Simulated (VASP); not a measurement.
# Core-hole spectrum of Mg3BiSb, part 3 of 4

What does the core hole do to the absorption edge in Mg3BiSb? The cell has space group P3m1, a computed entry that need not be the common form of this compound. The start is a computed cell from the Materials Project.

VASP 6.6.1, plane waves and PAW; the level of theory is named at each step.

So far. Step 2 (Relaxation): At LDA, with these data sets, the largest force is down to 0.0016 eV/Å.

### 4. L2,3 edge, Wyckoff site Sb c, full hole

This step: supercell core-hole method, r2SCAN, full hole; plane waves and PAW (Sb, Bi_d, Sb, Mg) (VASP 6.6.1).

One core electron is taken from the first atom, which POSCAR lists as a species of its own, and NELECT stays that of the neutral valence shell, so the cell is charged against a background. NBANDS covers the range above the edge. The first density still holds the charge taken from the core, which is what the BRMIX lines of the log report.

INCAR reads:

```
SYSTEM = Mg3BiSb
PREC = Accurate
ENCUT = 400
EDIFF = 1E-06
NELM = 100
ISMEAR = 0
SIGMA = 0.05
LREAL = .FALSE.
ALGO = Normal
METAGGA = R2SCAN
LASPH = .TRUE.
NBANDS = 368
LWAVE = .FALSE.
LCHARG = .FALSE.
KPAR = 2
ICORELEVEL = 2
CLNT = 1
CLN = 2
CLL = 1
CLZ = 1
CH_LSPEC = .TRUE.
CH_NEDOS = 1500
CH_SIGMA = 0.5
NELECT = 104
```

POSCAR reads:

```
Mg3BiSb
1.0
    9.3286809250      0.0000000000      0.0000000000
   -4.6643404626      8.0788746648      0.0000000000
    0.0000000000      0.0000000000      7.3603450000
Sb Bi Sb Mg
1 4 3 12
Direct
    0.3333333350      0.1666666650      0.2276015587
    0.1666666650      0.3333333350      0.7764624620
    0.1666666650      0.8333333350      0.7764624620
    0.6666666650      0.3333333350      0.7764624620
    0.6666666650      0.8333333350      0.7764624620
    0.3333333350      0.6666666650      0.2276015587
    0.8333333350      0.1666666650      0.2276015587
    0.8333333350      0.6666666650      0.2276015587
    0.0000000000      0.0000000000      0.0044207813
    0.0000000000      0.5000000000      0.0044207813
    0.5000000000      0.0000000000      0.0044207813
    0.5000000000      0.5000000000      0.0044207813
    0.1666666650      0.3333333350      0.3640768459
    0.1666666650      0.8333333350      0.3640768459
    0.6666666650      0.3333333350      0.3640768459
    0.6666666650      0.8333333350      0.3640768459
    0.3333333350      0.1666666650      0.6274383520
    0.3333333350      0.6666666650      0.6274383520
    0.8333333350      0.1666666650      0.6274383520
    0.8333333350      0.6666666650      0.6274383520
```

KPOINTS reads:

```
Automatic mesh
0
Gamma
3 3 3
0 0 0
```

The projector-augmented-wave data sets are Sb, Bi_d, Sb and Mg (PBE family, release 64).

Started as:

```sh
$ mpirun -np 8 vasp_std
```

The program printed:

```text
[banner, memory and clock lines left out]
running    8 mpi-ranks, on    1 nodes
 distrk:  each k-point on    4 cores,    2 groups
 distr:  one band on    1 cores,    4 groups

 POSCAR found type information on POSCAR SbBiSbMg
 POSCAR found :  4 types and      20 ions
 [... a notice as in an earlier step ...]

 [... a notice as in an earlier step ...]

 [... a notice as in an earlier step ...]

 LDA part: xc-table for (None), standard interpolation
 POSCAR, INCAR and KPOINTS ok, starting setup
 FFT: planning ... GRIDC
 FFT: planning ... GRID_SOFT
 FFT: planning ... GRID
 WAVECAR not read
 entering main loop
       N       E                     dE             d eps       ncg     rms          rms(c)
DAV:   1     0.608764102246E+03    0.60876E+03   -0.22617E+04  5160   0.212E+02
DAV:   2    -0.142575272046E+03   -0.75134E+03   -0.69780E+03  5328   0.788E+01
DAV:   3    -0.242530170591E+03   -0.99955E+02   -0.95674E+02  6048   0.322E+01
DAV:   4    -0.246354822358E+03   -0.38247E+01   -0.38116E+01  6056   0.655E+00
DAV:   5    -0.246497396634E+03   -0.14257E+00   -0.14249E+00  7816   0.109E+00BRMIX: very serious problems
 the old and the new charge density differ
 old charge density:   105.00000 new  104.00000
BRMIX: very serious problems
 the old and the new charge density differ
 old charge density:   105.00000 new  104.00000
    0.601E+01
DAV:   6    -0.325800723892E+03   -0.79303E+02   -0.38669E+02  5344   0.300E+01    0.259E+01
DAV:   7    -0.239981637190E+03    0.85819E+02   -0.34594E+01  5592   0.298E+00    0.176E+01
DAV:   8    -0.212093130898E+03    0.27889E+02   -0.15500E+01  6072   0.138E+00    0.145E+01
DAV:   9    -0.205161675518E+03    0.69315E+01   -0.88987E-01  6240   0.547E-01    0.121E+01
DAV:  10    -0.196195377651E+03    0.89663E+01   -0.19275E+00  6840   0.831E-01    0.694E+00
DAV:  11    -0.193848498011E+03    0.23469E+01   -0.12630E+00  6776   0.780E-01    0.304E+00
DAV:  12    -0.193850692057E+03   -0.21940E-02   -0.45778E-01  5952   0.385E-01    0.234E+00
DAV:  13    -0.193711354365E+03    0.13934E+00   -0.20954E-01  7464   0.398E-01    0.154E+00
DAV:  14    -0.193720926221E+03   -0.95719E-02   -0.96383E-02  5800   0.174E-01    0.252E+00
DAV:  15    -0.193721418762E+03   -0.49254E-03   -0.16570E-03  7672   0.301E-02    0.264E+00
DAV:  16    -0.193724054124E+03   -0.26354E-02   -0.20712E-03  6664   0.553E-02    0.587E-01
DAV:  17    -0.193720810879E+03    0.32432E-02   -0.19750E-03  7200   0.390E-02    0.655E-01
DAV:  18    -0.193720944515E+03   -0.13364E-03   -0.46351E-04  5656   0.146E-02    0.549E-01
DAV:  19    -0.193720930091E+03    0.14424E-04   -0.35582E-05  6712   0.492E-03    0.348E-01
DAV:  20    -0.193720915911E+03    0.14180E-04   -0.28398E-05  6120   0.801E-03    0.126E-01
DAV:  21    -0.193720929732E+03   -0.13821E-04   -0.19597E-05  6432   0.498E-03    0.517E-02
DAV:  22    -0.193720936495E+03   -0.67630E-05   -0.62809E-06  6200   0.247E-03    0.486E-02
DAV:  23    -0.193720936188E+03    0.30672E-06   -0.46109E-06  6256   0.225E-03
   1 F= -.19372094E+03 E0= -.19372094E+03  d E =-.297484E-08
 Starting Core_Hole_Spec
 Ending Core_Hole_Spec
```

Elapsed: 31 min, on 8 MPI ranks of Intel Xeon Platinum 8375C at 2.90GHz (Ice Lake), shared host; peak memory 3.2 GiB; 4.1 h of CPU time.

From OUTCAR (step 4):

```text
NELECT = 104

 ion  position               nearest neighbor table
   1  0.333  0.167  0.228-  15 2.87  14 2.87  13 2.87  17 2.94  11 3.15   9 3.15  12 3.15
   2  0.167  0.333  0.776-  19 2.91  18 2.91  17 2.91  13 3.04  10 3.17  12 3.17   9 3.17
   3  0.167  0.833  0.776-  20 2.91  17 2.91  18 2.91  14 3.04   9 3.17  11 3.17  10 3.17
   4  0.667  0.333  0.776-  17 2.91  20 2.91  19 2.91  15 3.04  12 3.17  10 3.17  11 3.17
   5  0.667  0.833  0.776-  18 2.91  19 2.91  20 2.91  16 3.04  11 3.17   9 3.17  12 3.17
   6  0.333  0.667  0.228-  16 2.87  13 2.87  14 2.87  18 2.94  12 3.15  10 3.15  11 3.15
   7  0.833  0.167  0.228-  13 2.87  16 2.87  15 2.87  19 2.94   9 3.15  11 3.15  10 3.15
   8  0.833  0.667  0.228-  14 2.87  15 2.87  16 2.87  20 2.94  10 3.15  12 3.15   9 3.15
   9  0.000  0.000  0.004-   7 3.15   1 3.15   8 3.15   3 3.17   5 3.17   2 3.17
  10  0.000  0.500  0.004-   8 3.15   6 3.15   7 3.15   2 3.17   4 3.17   3 3.17
  11  0.500  0.000  0.004-   1 3.15   7 3.15   6 3.15   5 3.17   3 3.17   4 3.17
  12  0.500  0.500  0.004-   6 3.15   8 3.15   1 3.15   4 3.17   2 3.17   5 3.17
  13  0.167  0.333  0.364-   7 2.87   6 2.87   1 2.87   2 3.04  19 3.32  18 3.32  17 3.32
  14  0.167  0.833  0.364-   8 2.87   1 2.87   6 2.87   3 3.04  20 3.32  17 3.32  18 3.32
  15  0.667  0.333  0.364-   1 2.87   8 2.87   7 2.87   4 3.04  17 3.32  20 3.32  19 3.32
  16  0.667  0.833  0.364-   6 2.87   7 2.87   8 2.87   5 3.04  18 3.32  19 3.32  20 3.32
  17  0.333  0.167  0.627-   4 2.91   3 2.91   2 2.91   1 2.94  15 3.32  14 3.32  13 3.32
  18  0.333  0.667  0.627-   5 2.91   2 2.91   3 2.91   6 2.94  16 3.32  13 3.32  14 3.32
  19  0.833  0.167  0.627-   2 2.91   5 2.91   4 2.91   7 2.94  13 3.32  16 3.32  15 3.32
  20  0.833  0.667  0.627-   3 2.91   4 2.91   5 2.91   8 2.94  14 3.32  15 3.32  16 3.32

 Found      7 irreducible k-points:

   k-points           NKPTS =      7   k-points in BZ     NKDIM =      7   number of bands    NBANDS=    368

 the core state eigenenergies are
   1-  1s -30690.5344  2s  -4823.2419  2p  -4369.4312  3s   -988.4690  3p   -835.7676
       3d   -605.3733  4s   -170.4575  4p   -120.6072  4d    -45.4821
   2-  1s -90858.7594  2s -16362.8625  2p -14003.0324  3s  -3964.6848  3p  -3288.8193
       3d  -2612.4907  4s   -916.2473  4p   -693.6982  4d   -439.2745  4f   -159.1820
       5s   -156.4521  5p    -93.5366
   3-  1s -90858.7594  2s -16362.8625  2p -14003.0324  3s  -3964.6848  3p  -3288.8193
       3d  -2612.4907  4s   -916.2473  4p   -693.6982  4d   -439.2745  4f   -159.1820
       5s   -156.4521  5p    -93.5366
   4-  1s -90858.7594  2s -16362.8625  2p -14003.0324  3s  -3964.6848  3p  -3288.8193
       3d  -2612.4907  4s   -916.2473  4p   -693.6982  4d   -439.2745  4f   -159.1820
       5s   -156.4521  5p    -93.5366
   5-  1s -90858.5650  2s -16362.6684  2p -14002.8383  3s  -3964.4908  3p  -3288.6252
       3d  -2612.2966  4s   -916.0532  4p   -693.5042  4d   -439.0804  4f   -158.9880
       5s   -156.2580  5p    -93.3422
   6-  1s -30409.9693  2s  -4645.4617  2p  -4175.7784  3s   -914.3816  3p   -760.0711
       3d   -524.7248  4s   -147.3972  4p    -99.6408  4d    -29.5646
   7-  1s -30409.9693  2s  -4645.4617  2p  -4175.7784  3s   -914.3816  3p   -760.0711
       3d   -524.7248  4s   -147.3972  4p    -99.6408  4d    -29.5646
   8-  1s -30409.9693  2s  -4645.4617  2p  -4175.7784  3s   -914.3816  3p   -760.0711
       3d   -524.7248  4s   -147.3972  4p    -99.6408  4d    -29.5646
   9-  1s  -1275.6381  2s    -79.6921  2p    -45.8140
  10-  1s  -1275.5638  2s    -79.6230  2p    -45.7448
  11-  1s  -1275.6381  2s    -79.6921  2p    -45.8140
  12-  1s  -1275.6381  2s    -79.6921  2p    -45.8140
  13-  1s  -1274.7036  2s    -78.9994  2p    -45.1223
  14-  1s  -1274.7036  2s    -78.9994  2p    -45.1223
  15-  1s  -1274.7036  2s    -78.9994  2p    -45.1223
  16-  1s  -1274.3326  2s    -78.6612  2p    -44.7840
  17-  1s  -1274.5009  2s    -78.8260  2p    -44.9491
  18-  1s  -1274.2223  2s    -78.5723  2p    -44.6952
  19-  1s  -1274.2223  2s    -78.5723  2p    -44.6952
  20-  1s  -1274.2223  2s    -78.5723  2p    -44.6952

 E-fermi :   4.2009

 k-point     1 :       0.0000    0.0000    0.0000
  band No.  band energies     occupation
    ...
     48       3.3111      2.00000
     49       3.4055      2.00000
     50       3.9189      2.00000
     51       3.9189      2.00000
     52       4.0173      2.00000
     53       4.5475      0.00000
     54       4.5475      0.00000
     55       4.5934      0.00000
     56       4.9831      0.00000
     57       5.4165      0.00000
    ...

 k-point     2 :       0.3333    0.0000    0.0000
  band No.  band energies     occupation
    ...
     48       2.6085      2.00000
     49       2.9199      2.00000
     50       3.4176      2.00000
     51       3.8205      2.00000
     52       3.8391      2.00000
     53       4.7543      0.00000
     54       5.0361      0.00000
     55       5.1247      0.00000
     56       5.7574      0.00000
     57       5.8103      0.00000
    ...

  Total      -13.8080225    -13.8080225    -13.1831141      0.0000000      0.0000000      0.0000000
  in kB      -39.8816196    -39.8816196    -38.0767010      0.0000000      0.0000000      0.0000000
  external PRESSURE =     -39.2799800 kB  Pullay stress =       0.0000000 kB

 POSITION                                       TOTAL-FORCE (eV/Angst)
 -----------------------------------------------------------------------------------
      2.33217      1.34648      1.67523         0.000000     -0.000000      0.383024
     -0.00000      2.69296      5.71503         0.189747     -0.109550     -0.063647
     -2.33217      6.73240      5.71503        -0.000000      0.219101     -0.063647
      4.66434      2.69296      5.71503        -0.189747     -0.109550     -0.063647
      2.33217      6.73240      5.71503         0.000000     -0.000000     -0.094457
      0.00000      5.38592      1.67523        -0.055451     -0.032014      0.032153
      6.99651      1.34648      1.67523        -0.000000      0.064029      0.032153
      4.66434      5.38592      1.67523         0.055451     -0.032014      0.032153
      0.00000      0.00000      0.03254        -0.201733     -0.116470     -0.270050
     -2.33217      4.03944      0.03254         0.000000     -0.000000      0.073639
      4.66434      0.00000      0.03254         0.201733     -0.116470     -0.270050
      2.33217      4.03944      0.03254        -0.000000      0.232941     -0.270050
     -0.00000      2.69296      2.67973        -0.083654      0.048297      0.048682
     -2.33217      6.73240      2.67973         0.000000     -0.096595      0.048682
      4.66434      2.69296      2.67973         0.083654      0.048297      0.048682
      2.33217      6.73240      2.67973         0.000000     -0.000000      0.065876
      2.33217      1.34648      4.61816         0.000000     -0.000000      0.105377
      0.00000      5.38592      4.61816         0.107059      0.061811      0.075043
      6.99651      1.34648      4.61816         0.000000     -0.123621      0.075043
      4.66434      5.38592      4.61816        -0.107059      0.061811      0.075043
 -----------------------------------------------------------------------------------
    total drift:                                0.000164     -0.000094     -0.012008

  FREE ENERGIE OF THE ION-ELECTRON SYSTEM (eV)
  ---------------------------------------------------
  free  energy   TOTEN  =      -193.7209361881 eV

  energy  without entropy=     -193.7209361851  energy(sigma->0) =     -193.72093619

[... 7 parts as in an earlier step ...]

[... 4 further parts left out ...]
```

Numbers from this step:

```
free energy (TOTEN) : -193.7209 eV
Fermi energy        : 4.201 eV
```

Smoothed further by a Gaussian, to a width of roughly 2 to 2.4 eV in all; heights scale with one over the cell volume; the energy axis is the program's own, and the fall at its high end is where NBANDS ends. Table of imaginary dielectric function times 10^5 by photon energy; read off at these points:

| photon energy (eV) | xx | zz |
| --- | --- | --- |
| 4140.0 | 0.00279 | 0.00182 |
| 4141.0 | 0.0614 | 0.0435 |
| 4142.0 | 0.588 | 0.479 |
| 4143.0 | 2.36 | 2.19 |
| 4144.0 | 4.30 | 4.35 |
| 4144.2 | 4.46 | 4.57 |
| 4144.6 | 4.42 | 4.62 |
| 4145.0 | 4.06 | 4.30 |
| 4146.0 | 3.04 | 3.14 |
| 4147.0 | 2.51 | 2.56 |
| 4148.0 | 2.01 | 2.05 |
| 4149.0 | 1.63 | 1.55 |
| 4150.0 | 1.38 | 1.23 |
| 4151.0 | 0.981 | 0.944 |
| 4152.0 | 0.594 | 0.688 |
| 4153.0 | 0.435 | 0.498 |
| 4154.0 | 0.495 | 0.459 |
| 4155.0 | 0.541 | 0.465 |
| 4156.0 | 0.471 | 0.434 |
| 4157.0 | 0.356 | 0.382 |
| 4158.0 | 0.260 | 0.309 |
| 4159.0 | 0.237 | 0.257 |
| 4160.0 | 0.248 | 0.236 |
| 4161.0 | 0.236 | 0.201 |
| 4162.0 | 0.205 | 0.173 |
| 4163.0 | 0.178 | 0.167 |
| 4164.0 | 0.151 | 0.147 |
| 4165.0 | 0.134 | 0.130 |
| 4166.0 | 0.141 | 0.144 |
| 4167.0 | 0.146 | 0.156 |
| 4168.0 | 0.140 | 0.156 |
| 4169.0 | 0.131 | 0.157 |
| 4170.0 | 0.118 | 0.148 |
| 4171.0 | 0.105 | 0.124 |
| 4172.0 | 0.0967 | 0.102 |
| 4173.0 | 0.0937 | 0.0878 |
| 4174.0 | 0.105 | 0.0887 |
| 4175.0 | 0.114 | 0.0917 |
| 4176.0 | 0.0924 | 0.0769 |
| 4177.0 | 0.0448 | 0.0392 |
| 4178.0 | 0.00949 | 0.00850 |
| 4179.0 | 7.5e-4 | 6.7e-4 |
| 4180.0 | 2.0e-5 | 1.8e-5 |

The smoothed xx curve reaches a tenth of its top at about 4142 eV.

(Continued in part 4 of 4.)

[Lines on the potential files, build, host, timing and source positions are cut from VASP's logs without a mark.]

[Logs are printed without paths, hosts, clocks, repeated set-up lines and the standing remarks that a program may print on its own settings, such as how far it seeks lower states.]

[Hosts, paths, dates, database ids (printed as entryN), source tags and the programs' standing remarks are cut or masked in the printed files.]
